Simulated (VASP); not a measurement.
Here is the system:

```yaml
crystal:
  lattice:
    - [3.68061, 0.00000, 0.00000]
    - [0.00000, 5.20517, 0.00000]
    - [0.00000, 0.00000, 26.17313]
  atoms:
    - { symbol: Sr, position: [0.00000, 0.00000, 0.32707] }
    - { symbol: Sr, position: [0.50000, 0.50000, 0.39115] }
    - { symbol: Sr, position: [0.00000, 0.00000, 0.46584] }
    - { symbol: Sr, position: [0.50000, 0.50000, 0.53416] }
    - { symbol: Sr, position: [0.00000, 0.00000, 0.60885] }
    - { symbol: Sr, position: [0.50000, 0.50000, 0.67293] }
    - { symbol: O, position: [0.50000, 0.00000, 0.38755] }
    - { symbol: O, position: [0.00000, 0.50000, 0.33162] }
    - { symbol: O, position: [0.50000, 0.00000, 0.53095] }
    - { symbol: O, position: [0.00000, 0.50000, 0.46905] }
    - { symbol: O, position: [0.50000, 0.00000, 0.66838] }
    - { symbol: O, position: [0.00000, 0.50000, 0.61245] }
```

Level of theory: PBE GGA, VASP's PBE PAW potentials (set 64) (plane waves; VASP). Numerical set-up: PREC = Normal, 450 eV cut-off, 6×4×1 Γ-centred mesh, Gaussian smearing of 0.050 eV, potentials Sr_sv O.

Question: Predict the energy per atom (σ→0), band gap (on the k-mesh) with the smallest direct gap where there is one.

Answer: 
| Item | Result |
|---|---|
| band gap (on the k-mesh) | 1.81 eV |
| smallest direct gap (on the k-mesh) | 1.81 eV |
| energy per atom (σ→0) | -5.806 eV/atom |

The cell is a thin slab with vacuum, built from SrO (rock salt): (110) face.
